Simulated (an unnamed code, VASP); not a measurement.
# TiSe2 (1H TiSe2 monolayer): VASP beside the unnamed code, part 2 of 2

Wanted: the spread between two codes on one cell, functional and k mesh. Of the first pair: The structure shown is the start of the unnamed-code relaxation below; VASP solves that cell, so the two are compared at the walk's first step.

VASP 6.6.1 and the unnamed code.

So far. Step 4 (Differences): The forces differ by 14 meV/Å r.m.s., which is 3.8 % of the r.m.s. force of 0.374 eV/Å (both taken over all components). Where the cell holds vacuum, a pressure given here is an average over it and none of the material. Step 5 (unnamed code: relaxation, PBEsol): This is the run of step 2 again, met here at its other cell.

## 6. VASP: single point, PBEsol, relaxed cell, pair 2

Level of this step: PBEsol, no spin polarisation; plane waves and PAW (Ti_sv, Se) (VASP).

The same cell, functional, mesh and smearing now go to VASP, with its own data sets.

The input, INCAR:

```
SYSTEM = TiSe2
PREC = Accurate
ENCUT = 400
EDIFF = 1E-06
NELM = 120
ISMEAR = 0
SIGMA = 0.1
LREAL = .FALSE.
ALGO = Normal
GGA = PS
NBANDS = 18
LASPH = .TRUE.
LORBIT = 11
LWAVE = .FALSE.
LCHARG = .FALSE.
ISIF = 2
LDIPOL = .TRUE.
IDIPOL = 3
DIPOL = 0.5 0.5 0.268
LVHAR = .TRUE.
GGA_COMPAT = .FALSE.
EFERMI = MIDGAP
NELMDL = -8
```

The input, POSCAR:

```
TiSe2
1.0
    3.4375154558      0.0000000000      0.0000000000
   -1.7187577279      2.9769757106      0.0000000000
    0.0000000000      0.0000000000     30.4799998448
Ti Se
1 2
Direct
    0.0000000000      0.0000000000      0.2680446208
    0.3333333333      0.6666666667      0.3208095925
    0.3333333333      0.6666666667      0.2152796491
```

The input, KPOINTS:

```
Automatic mesh
0
Gamma
6 6 1
0 0 0
```

PAW data sets: Ti_sv and Se (PBE family, release 64).

Run with:

```bash
$ mpirun -np 1 vasp_std
```

Numbers of over 12 decimals in the logs are rounded to 6 here.

The program printed:

```text
[banner, memory and clock lines left out]
running    1 mpi-ranks, on    1 nodes
[...]
[... a notice as in an earlier step ...]

 LDA part: xc-table for (Slater+PW92), standard interpolation
 POSCAR, INCAR and KPOINTS ok, starting setup
[...]
entering main loop
       N       E                     dE             d eps       ncg     rms          rms(c)
DAV:   1     0.154875197159E+03    0.15488E+03   -0.96136E+03   308   0.828E+02
DAV:   2     0.567432454540E+00   -0.15431E+03   -0.15060E+03   332   0.230E+02
DAV:   3    -0.209565783541E+02   -0.21524E+02   -0.21460E+02   428   0.789E+01
DAV:   4    -0.218977902193E+02   -0.94121E+00   -0.93744E+00   356   0.151E+01
[...]
DAV:  25    -0.189962691877E+02   -0.40901E-05   -0.13725E-07   196   0.127E-03    0.323E-04
DAV:  26    -0.189962709181E+02   -0.17303E-05   -0.52017E-08   192   0.107E-03    0.154E-04
DAV:  27    -0.189962716684E+02   -0.75033E-06   -0.11468E-08   154   0.514E-04
   1 F= -.18996272E+02 E0= -.18996257E+02  d E =-.300975E-04
```

Parts of OUTCAR (step 6):

```text
  Total       -0.0174584     -0.0174584      0.0305865      0.0000000     -0.0000000      0.0000000
  in kB       -0.0896766     -0.0896766      0.1571104      0.0000000     -0.0000000      0.0000000
  external PRESSURE =      -0.0074143 kB  Pullay stress =       0.0000000 kB

 POSITION                                       TOTAL-FORCE (eV/Angst)
 -----------------------------------------------------------------------------------
      0.00000      0.00000      8.17000        -0.000000      0.000000      0.000000
     -0.00000      1.98465      9.77828         0.000000      0.000000      0.037058
     -0.00000      1.98465      6.56172         0.000000     -0.000000     -0.037058
 -----------------------------------------------------------------------------------
    total drift:                                0.000000     -0.000000     -0.000089

  FREE ENERGIE OF THE ION-ELECTRON SYSTEM (eV)
  ---------------------------------------------------
  free  energy   TOTEN  =       -18.9962716684 eV

  energy  without entropy=      -18.9962415710  energy(sigma->0) =      -18.99625662

[... 1 part as in an earlier step ...]

[... 2 further parts left out ...]
[key lines of the parts left out:]
E-fermi :  -3.7737
```

The run ends at a pressure of 0.00 GPa, with forces up to 0.037 eV/Å.

## 7. Side by side

What differs besides the data sets and the points named for the pairs above, as far as they apply: the data sets hold 44 valence electrons in the unnamed code (on its default PAW (the set named soft_2) files) and 24 in VASP. Total energies have different zeros and are not compared.

Compared:

| quantity | unnamed code | VASP | difference |
| --- | --- | --- | --- |
| gap on the k mesh (eV) | 0.475 | 0.474 | +0.001 |

The largest component of a force difference here is 35 meV/Å. A gap on the mesh is an upper bound, since the band edges may lie between its points. Where the cell holds vacuum, a pressure given here is an average over it and none of the material.

## 8. The unnamed code: relaxation, PBEsol

This run makes the geometry at which the two programs are then compared.

The structure compared here is the end of the unnamed-code relaxation.

The input, input.yaml:

```yaml
crystal:
  lattice:
    - [3.4375154558, 0.0, 0.0]
    - [-1.7187577279, 2.9769757106, 0.0]
    - [0.0, 0.0, 30.4799998448]
  atoms:
    - { symbol: Ti, position: [0.0, 0.0, 0.2680446208] }
    - { symbol: Se, position: [0.3333333333, 0.6666666667, 0.3208095925] }
    - { symbol: Se, position: [0.3333333333, 0.6666666667, 0.2152796491] }
  periodic: [true, true, false]
kpoints:
  mp_grid: { grid: [9, 9, 1] }
hamiltonian:
  xc: pbesol
scf:
  occupations: { method: gaussian, width: 0.02 }
output:
  forces: true
  stress: true
  eigenvalues: true
relax:
  adjacent_minimum: "off"
  f_tol: 0.005
  max_steps: 80
  cell: { stress_2d_tol: 0.02 }
```

Run with:

```bash
$ dft run input.yaml --threads 4 --pin off --max-ram 16384MiB --backend cpu --events-out ev --progress --plain --runs-dir out
```

The program printed:

```text
[...]
Crystal: 3 atoms, lattice volume = 311.914 Å³
Basis set: ecut = 420 eV, 6065 PW (Γ), exchange–correlation on 48×48×432 points (8 copies of the dense FFT grid, shifted against one another)
Bands: 27, of which v1, the nominal top of the filled ones, is band 22 counted from 1 (21 counted from 0)
Symmetry: 12 space group operations
[...]
k-points: 12 of 81 (time reversal used)
[...]
--- Relaxed structure (4 steps of the walk, 3 accepted, 1 SCFs on fresh bases) ---
[...]
cell:  # Å, volume = 310.8421 Å³
    - [3.431604, -3.281687880032633e-19, 0]
    - [-1.715802, 2.971856, 0]
    - [0, 0, 30.4799998448]
  atoms:
    - { symbol: Ti, position: [0, -2.8783559898885975e-17, 0.268045] }
    - { symbol: Se, position: [0.333333, 0.666667, 0.320921] }
    - { symbol: Se, position: [0.333333, 0.666667, 0.215168] }
[key lines of the parts left out:]
SCF converged after 9 iterations
Free energy (F): -13325.284933 eV
Fermi energy:    -5.874671 eV
P = ½ c Tr σ = -0.0190 N/m
```

Elapsed: 17 s, on 4 threads of Arm Neoverse V1, shared host; peak memory 0.62 GiB.

## 9. VASP: single point, PBEsol, relaxed cell, pair 3

The same cell, functional, mesh and smearing now go to VASP, with its own data sets.

INCAR: that of step 6 with these lines changed.

```diff
@@ -6,3 +6,3 @@
 ISMEAR = 0
-SIGMA = 0.1
+SIGMA = 0.02
 LREAL = .FALSE.
```

The input, POSCAR:

```
TiSe2
1.0
    3.4316036925      0.0000000000      0.0000000000
   -1.7158018462      2.9718559734      0.0000000000
    0.0000000000      0.0000000000     30.4799998448
Ti Se
1 2
Direct
    0.0000000000      0.0000000000      0.2680446208
    0.3333333333      0.6666666667      0.3209210419
    0.3333333333      0.6666666667      0.2151681997
```

The input, KPOINTS:

```
Automatic mesh
0
Gamma
9 9 1
0 0 0
```

Run with:

```bash
$ mpirun -np 1 vasp_std
```

The program printed:

```text
[... set-up lines as in an earlier step ...]
 entering main loop
       N       E                     dE             d eps       ncg     rms          rms(c)
DAV:   1     0.160565054923E+03    0.16057E+03   -0.96649E+03   528   0.824E+02
DAV:   2     0.126197856933E+01   -0.15930E+03   -0.15720E+03   590   0.230E+02
DAV:   3    -0.209152322820E+02   -0.22177E+02   -0.22114E+02   772   0.799E+01
DAV:   4    -0.218842843987E+02   -0.96905E+00   -0.96648E+00   578   0.155E+01
[...]
DAV:  26    -0.190053857700E+02   -0.17321E-05   -0.35748E-08   306   0.678E-04    0.164E-04
DAV:  27    -0.190053870621E+02   -0.12921E-05   -0.32732E-08   320   0.486E-04    0.665E-05
DAV:  28    -0.190053872072E+02   -0.14504E-06   -0.15439E-09   264   0.183E-04
   1 F= -.19005387E+02 E0= -.19005387E+02  d E =-.118204E-55
```

Parts of OUTCAR (step 9):

```text
  Total       -0.0232109     -0.0232109      0.0252134     -0.0000000     -0.0000000      0.0000000
  in kB       -0.1196360     -0.1196360      0.1299576     -0.0000000     -0.0000000      0.0000000
  external PRESSURE =      -0.0364381 kB  Pullay stress =       0.0000000 kB

 POSITION                                       TOTAL-FORCE (eV/Angst)
 -----------------------------------------------------------------------------------
      0.00000      0.00000      8.17000        -0.000000      0.000000      0.000000
     -0.00000      1.98124      9.78167         0.000000     -0.000000      0.035539
     -0.00000      1.98124      6.55833         0.000000     -0.000000     -0.035539
 -----------------------------------------------------------------------------------
    total drift:                                0.000000     -0.000000     -0.000085

  FREE ENERGIE OF THE ION-ELECTRON SYSTEM (eV)
  ---------------------------------------------------
  free  energy   TOTEN  =       -19.0053872072 eV

  energy  without entropy=      -19.0053872072  energy(sigma->0) =      -19.00538721

[... 3 further parts left out ...]
[key lines of the parts left out:]
E-fermi :  -3.7570
```

The run ends at a pressure of 0.00 GPa, with forces up to 0.036 eV/Å.

## 10. Side by side

What differs besides the data sets and the points named for the pairs above, as far as they apply: the data sets hold 44 valence electrons in the unnamed code (on its default PAW (the set named soft_2) files) and 24 in VASP. Total energies have different zeros and are not compared.

Compared:

| quantity | unnamed code | VASP | difference |
| --- | --- | --- | --- |
| gap on the k mesh (eV) | 0.443 | 0.442 | +0.001 |

The largest component of a force difference here is 35 meV/Å. A gap on the mesh is an upper bound, since the band edges may lie between its points. Where the cell holds vacuum, a pressure given here is an average over it and none of the material.

## 11. What came out

| Quantity | Value |
| --- | --- |
| r.m.s. force difference (single point, PBEsol, start cell, pair 1) | 3.8 % of the r.m.s. force |
| r.m.s. force difference (single point, PBEsol, relaxed cell, pair 2) | 16 meV/Å |
| r.m.s. force difference (single point, PBEsol, relaxed cell, pair 3) | 16 meV/Å |

**Reading.** The r.m.s. force difference is 16 meV/Å (single point, PBEsol, relaxed cell, pair 3), beyond the 12 meV/Å picked in this series as the mark of a large difference. The data sets hold unlike numbers of valence electrons (44 in the unnamed code and 24 in VASP), so part of the differences may come from the potentials. What causes the difference of the single point, PBEsol, start cell, pair 1 pair stays open here. What causes the difference of the single point, PBEsol, relaxed cell, pair 2 pair stays open here. What causes the difference of the single point, PBEsol, relaxed cell, pair 3 pair stays open here. 1 further pair of this series is not shown here. How closely two codes agree says nothing of how well the functional describes the real material.

[Lines on the potential files, build, host, timing and source positions are cut from VASP's logs without a mark.]

[Logs are printed without paths, hosts, clocks, repeated set-up lines and the standing remarks that a program may print on its own settings, such as how far it seeks lower states.]

[Hosts, paths, dates, database ids (printed as entryN), source tags and the programs' standing remarks are cut or masked in the printed files.]

[VASP runs that did not converge can be left out without a line of their own.]
